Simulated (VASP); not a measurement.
A convergence study with VASP on Fe (bcc): a few settings are varied, all else stays as given below, so the limit is that of these other settings. The cell's lengths are 1 % over those of the tabulated start, so it is off equilibrium.

```yaml
crystal:
  lattice:
    - [-1.44935, 1.44935, 1.44935]
    - [1.44935, -1.44935, 1.44935]
    - [1.44935, 1.44935, -1.44935]
  atoms:
    - { symbol: Fe, position: [0.00000, 0.00000, 0.00000], spin: 2.5 }
```

The numbers are results of PBE GGA, VASP's PBE PAW potentials (set 64) (plane waves; VASP 6.6.1), not measurements. The last row used: ADDGRID = .TRUE., 500 eV cut-off, 20×20×20 Γ-centred mesh, first-order Methfessel-Paxton smearing of 0.10 eV, potentials Fe.

| setting | E (eV/atom) | pressure (GPa) | moment (μB) | plane waves |
|---|---|---|---|---|
| ADDGRID = unset, ENCUT = 200, PREC = Low | ? | ? | 2.350 | 92 |
| ADDGRID = unset, ENCUT = 200, PREC = Normal | -7.6716 | -113.75 | 2.350 | 92 |
| ADDGRID = .TRUE., ENCUT = 200, PREC = Normal | -7.6717 | -113.69 | 2.350 | 92 |
| ADDGRID = .TRUE., ENCUT = 200, PREC = Accurate | -7.6715 | -113.69 | 2.350 | 92 |
| ADDGRID = unset, ENCUT = 300, PREC = Low | -8.2196 | -11.65 | 2.305 | 152 |
| ADDGRID = unset, ENCUT = 300, PREC = Normal | -8.2197 | -11.51 | 2.305 | 152 |
| ADDGRID = .TRUE., ENCUT = 300, PREC = Normal | -8.2197 | -11.51 | 2.305 | 152 |
| ADDGRID = .TRUE., ENCUT = 300, PREC = Accurate | -8.2197 | -11.52 | 2.305 | 152 |
| ADDGRID = unset, ENCUT = 400, PREC = Low | -8.2118 | ? | ? | 236 |
| ADDGRID = unset, ENCUT = 400, PREC = Normal | -8.2118 | -11.72 | 2.306 | 236 |
| ADDGRID = .TRUE., ENCUT = 400, PREC = Normal | -8.2119 | -11.72 | 2.306 | 236 |
| ADDGRID = .TRUE., ENCUT = 400, PREC = Accurate | -8.2119 | -11.72 | 2.306 | 236 |
| ADDGRID = unset, ENCUT = 500, PREC = Low | -8.2119 | -11.33 | 2.306 | 321 |
| ADDGRID = unset, ENCUT = 500, PREC = Normal | -8.2119 | -11.21 | 2.306 | 321 |
| ADDGRID = .TRUE., ENCUT = 500, PREC = Normal | -8.2120 | -11.20 | 2.306 | 321 |
| ADDGRID = .TRUE., ENCUT = 500, PREC = Accurate | -8.2120 | -11.20 | 2.306 | 321 |

Task: Some entries are withheld; supply them.

Result: 
- ADDGRID = unset, ENCUT = 200, PREC = Low, E (eV/atom): -7.6712
- ADDGRID = unset, ENCUT = 200, PREC = Low, pressure (GPa): -113.88
- ADDGRID = unset, ENCUT = 400, PREC = Low, pressure (GPa): -11.85
- ADDGRID = unset, ENCUT = 400, PREC = Low, moment (μB): 2.307

Left out are rungs that failed or repeat a setting and relaxations that didn't move; long series are thinned to 24 rows.

The compound is Fe in the bcc structure. The cell was not relaxed at this level. The spin order is the one that the start imposed; others were not tried in this run.
